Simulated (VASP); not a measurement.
Output of a VASP run:

OUTCAR:
```
 ion  position               nearest neighbor table
   1  0.000  0.000  0.000-   3 1.97   6 1.97   5 1.99   4 1.99   4 1.99   5 1.99
   2  0.500  0.500  0.500-   4 1.97   5 1.97   3 1.99   6 1.99   3 1.99   6 1.99
   3  0.303  0.303  0.000-   1 1.97   2 1.99   2 1.99
   4  0.803  0.197  0.500-   2 1.97   1 1.99   1 1.99
   5  0.197  0.803  0.500-   2 1.97   1 1.99   1 1.99
   6  0.697  0.697  0.000-   1 1.97   2 1.99   2 1.99
  LATTYP: Found a simple tetragonal cell.
 ALAT       =     4.5928155727
 C/A-ratio  =     0.6668187707
 Subroutine PRICEL returns:
 Original cell was already a primitive cell.
 Subroutine GETGRP returns: Found 16 space group operations
The static configuration has the point symmetry D_2h.
 The point group associated with its full space group is D_4h.
The dynamic configuration has the point symmetry D_2h.
 Subroutine INISYM returns: Found 16 space group operations
 Subroutine IBZKPT returns following result:
 Found     24 irreducible k-points:

 Following reciprocal coordinates:
            Coordinates               Weight
  0.000000  0.000000  0.000000      1.000000
  0.200000  0.000000  0.000000      4.000000
  0.400000  0.000000  0.000000      4.000000
  0.200000  0.200000  0.000000      4.000000
  0.400000  0.200000  0.000000      8.000000
  0.400000  0.400000  0.000000      4.000000
  0.000000  0.000000  0.142857      2.000000
  0.200000  0.000000  0.142857      8.000000
  0.400000  0.000000  0.142857      8.000000
  0.200000  0.200000  0.142857      8.000000
  0.400000  0.200000  0.142857     16.000000
  0.400000  0.400000  0.142857      8.000000
  0.000000  0.000000  0.285714      2.000000
  0.200000  0.000000  0.285714      8.000000
  0.400000  0.000000  0.285714      8.000000
  0.200000  0.200000  0.285714      8.000000
  0.400000  0.200000  0.285714     16.000000
  0.400000  0.400000  0.285714      8.000000
  0.000000  0.000000  0.428571      2.000000
  0.200000  0.000000  0.428571      8.000000
  0.400000  0.000000  0.428571      8.000000
  0.200000  0.200000  0.428571      8.000000
  0.400000  0.200000  0.428571     16.000000
  0.400000  0.400000  0.428571      8.000000
   k-points           NKPTS =     24   k-points in BZ     NKDIM =     24   number of bands    NBANDS=     31
   number of dos      NEDOS =    301   number of ions     NIONS =      6
   total plane-waves  NPLWV =  31104
   dimension x,y,z NGX =    36 NGY =   36 NGZ =   24
   dimension x,y,z NGXF=    72 NGYF=   72 NGZF=   48
   ions per type =               2   4
   PREC   = accura    normal or accurate (medium, high low for compatibility)
   ISTART =      0    job   : 0-new  1-cont  2-samecut
   ICHARG =      2    charge: 1-file 2-atom 10-const
   ISPIN  =      1    spin polarized calculation?
   LNONCOLLINEAR =      F non collinear calculations
   LSORBIT =      F    spin-orbit coupling
   INIWAV =      1    electr: 0-lowe 1-rand  2-diag
   ENCUT  =  520.0 eV  38.22 Ry    6.18 a.u.   8.54  8.54  5.69*2*pi/ulx,y,z
   NELM   =    100;   NELMIN=  2; NELMDL= -5     # of ELM steps
   EDIFF  = 0.1E-06   stopping-criterion for ELM
   LREAL  =      F    real-space projection
   NLSPLINE    = F    spline interpolate recip. space projectors
   LMAXMIX     =    4 max onsite mixed and CHGCAR
   VOSKOWN=      0    Vosko Wilk Nusair interpolation
   EDIFFG = -.1E-01   stopping-criterion for IOM
   NSW    =     30    number of steps for IOM
   NBLOCK =      1;   KBLOCK =     30    inner block; outer block
   IBRION =      2    ionic relax: 0-MD 1-quasi-New 2-CG
   NFREE  =      1    steps in history (QN), initial steepest desc. (CG)
   ISIF   =      4    stress and relaxation
   ISYM   =      2    0-nonsym 1-usesym 2-fastsym
   TEIN   =    0.0    initial temperature
   TEBEG  =    0.0;   TEEND  =   0.0 temperature during run
   SMASS  =  -3.00    Nose mass-parameter (am)
   PSTRESS=    0.0 pullay stress
   NELECT =      52.0000    total number of electrons
   EFERMI =   0.00;   METHOD = LEGACY
   ISMEAR =     0;   SIGMA  =   0.05  broadening in eV -4-tet -1-fermi 0-gaus
...
```

**OSZICAR**
```
...
DAV:  12    -0.270040801768E+02   -0.50155E-04   -0.52503E-04  1607   0.196E-01    0.198E-02
DAV:  13    -0.270040716717E+02    0.85050E-05   -0.57520E-05  1782   0.228E-01    0.669E-03
DAV:  14    -0.270040721560E+02   -0.48430E-06   -0.39203E-06  1854   0.165E-02    0.628E-03
DAV:  15    -0.270040715243E+02    0.63170E-06   -0.23374E-06  2134   0.574E-02    0.276E-03
DAV:  16    -0.270040715137E+02    0.10613E-07   -0.19840E-06  1684   0.104E-02    0.125E-03
DAV:  17    -0.270040714907E+02    0.22980E-07   -0.27350E-08   905   0.333E-03
   1 F= -.27004071E+02 E0= -.27004071E+02  d E =-.270041E+02
       N       E                     dE             d eps       ncg     rms          rms(c)
DAV:   1    -0.270069294899E+02   -0.28580E-02   -0.35763E-01  1502   0.461E+00    0.412E-01
DAV:   2    -0.270063143276E+02    0.61516E-03   -0.14256E-02  1796   0.115E+00    0.239E-01
DAV:   3    -0.270052989760E+02    0.10154E-02   -0.73990E-04  2294   0.391E-01    0.495E-02
DAV:   4    -0.270052850645E+02    0.13911E-04   -0.27080E-04  1682   0.136E-01    0.144E-02
DAV:   5    -0.270052847610E+02    0.30352E-06   -0.21281E-05  1692   0.591E-02    0.489E-03
DAV:   6    -0.270052846175E+02    0.14350E-06   -0.31884E-06  1698   0.284E-02    0.186E-03
DAV:   7    -0.270052846224E+02   -0.48794E-08   -0.13816E-07  1073   0.571E-03
   2 F= -.27005285E+02 E0= -.27005285E+02  d E =-.121313E-02
       N       E                     dE             d eps       ncg     rms          rms(c)
DAV:   1    -0.270069199934E+02   -0.16354E-02   -0.27855E-01  1488   0.407E+00    0.363E-01
DAV:   2    -0.270064436569E+02    0.47634E-03   -0.11104E-02  1796   0.102E+00    0.211E-01
DAV:   3    -0.270056542275E+02    0.78943E-03   -0.57788E-04  2286   0.346E-01    0.437E-02
DAV:   4    -0.270056432556E+02    0.10972E-04   -0.21119E-04  1654   0.121E-01    0.128E-02
DAV:   5    -0.270056430160E+02    0.23962E-06   -0.16641E-05  1699   0.545E-02    0.440E-03
DAV:   6    -0.270056429161E+02    0.99925E-07   -0.26991E-06  1686   0.278E-02    0.171E-03
DAV:   7    -0.270056429199E+02   -0.37862E-08   -0.12518E-07   985   0.560E-03
   3 F= -.27005643E+02 E0= -.27005643E+02  d E =-.157143E-02
       N       E                     dE             d eps       ncg     rms          rms(c)
DAV:   1    -0.270058569836E+02   -0.21407E-03   -0.27851E-02  1488   0.129E+00    0.103E-01
DAV:   2    -0.270057985524E+02    0.58431E-04   -0.77096E-04  1769   0.276E-01    0.612E-02
DAV:   3    -0.270057336326E+02    0.64920E-04   -0.40242E-05  2196   0.864E-02    0.115E-02
DAV:   4    -0.270057323429E+02    0.12897E-05   -0.10146E-05  1710   0.278E-02    0.333E-03
DAV:   5    -0.270057323527E+02   -0.98717E-08   -0.48275E-07  1671   0.135E-02
   4 F= -.27005732E+02 E0= -.27005732E+02  d E =-.894328E-04
       N       E                     dE             d eps       ncg     rms          rms(c)
DAV:   1    -0.270064826840E+02   -0.75034E-03   -0.15471E-01  1488   0.305E+00    0.243E-01
DAV:   2    -0.270061569964E+02    0.32569E-03   -0.42722E-03  1769   0.648E-01    0.144E-01
DAV:   3    -0.270057960258E+02    0.36097E-03   -0.22339E-04  2221   0.203E-01    0.269E-02
DAV:   4    -0.270057888849E+02    0.71409E-05   -0.55350E-05  1728   0.657E-02    0.777E-03
DAV:   5    -0.270057889516E+02   -0.66712E-07   -0.26048E-06  1716   0.282E-02    0.304E-03
DAV:   6    -0.270057889517E+02   -0.38199E-10   -0.39914E-07  1376   0.101E-02
   5 F= -.27005789E+02 E0= -.27005789E+02  d E =-.146032E-03
```

**OUTCAR**
```
------------------------ aborting loop because EDIFF is reached ----------------------------------------
  FORCE on cell =-STRESS in cart. coord.  units (eV):
  Direction    XX          YY          ZZ          XY          YZ          ZX
  --------------------------------------------------------------------------------------
  Total        1.7123375      1.7123375      1.7008057      0.0000000      0.0000000      0.0000000
  in kB       42.4673442     42.4673442     42.1813471      0.0000000      0.0000000      0.0000000
  external PRESSURE =      42.3720118 kB  Pullay stress =       0.0000000 kB
  volume of cell :       64.60
      direct lattice vectors                 reciprocal lattice vectors
     4.577419404 -0.000000000  0.000000000     0.218463704 -0.000000000  0.000000000
     0.000000000  4.577419404  0.000000000     0.000000000  0.218463704  0.000000000
     0.000000000  0.000000000  3.083212253     0.000000000  0.000000000  0.324337061
 POSITION                                       TOTAL-FORCE (eV/Angst)
 -----------------------------------------------------------------------------------
      0.00000      0.00000      0.00000         0.000000      0.000000     -0.000000
      2.28871      2.28871      1.54161        -0.000000      0.000000     -0.000000
      1.38659      1.38659      0.00000        -0.002966     -0.002966      0.000000
      3.67530      0.90212      1.54161        -0.002966      0.002966     -0.000000
      0.90212      3.67530      1.54161         0.002966     -0.002966     -0.000000
      3.19083      3.19083      3.08321         0.002966      0.002966     -0.000000
 -----------------------------------------------------------------------------------
    total drift:                                0.000000      0.000000     -0.000000
  FREE ENERGIE OF THE ION-ELECTRON SYSTEM (eV)
  ---------------------------------------------------
  free  energy   TOTEN  =       -27.0057889517 eV

  energy  without entropy=      -27.0057889517  energy(sigma->0) =      -27.00578895

 reached required accuracy - stopping structural energy minimisation
```
(Selected blocks of OUTCAR.)

File POSCAR:
```
ZnF2
1
    4.5928155727     0.0000000000     0.0000000000
    0.0000000000     4.5928155727     0.0000000000
    0.0000000000     0.0000000000     3.0625756344
Zn F
2 4
Direct
  1.0000000000   1.0000000000   0.0000000000
  0.5000000000   0.5000000000   0.5000000000
  0.3032236721   0.3032236721   0.0000000000
  0.8032236721   0.1967763279   0.5000000000
  0.1967763279   0.8032236721   0.5000000000
  0.6967763279   0.6967763279   1.0000000000
```

Reconstruct the remaining input files.

Several could match; the one computed here: the input of the run itself, LDA (Ceperley-Alder, Perdew-Zunger), plane waves, VASP's LDA PAW potentials (set 64).

**KPOINTS**
```
Automatic mesh
0
G
  5 5 7
```

### INCAR
```
SYSTEM = ZnF2
PREC = Accurate
ENCUT = 520
EDIFF = 1E-7
NELM = 100
ALGO = Normal
LREAL = .FALSE.
LASPH = .TRUE.
ISMEAR = 0
SIGMA = 0.05
LMAXMIX = 4
LWAVE = .FALSE.
LCHARG = .FALSE.
ISIF = 4
IBRION = 2
NSW = 30
EDIFFG = -0.01
```

POTCAR, in this order: Zn F (LDA.64 set). Program: vasp_std.

The compound is ZnF2 in the rutile structure. This cell is one point of a volume scan, at 0.97 of the reference volume. Symmetry was kept, so distortions that lower it aren't found.
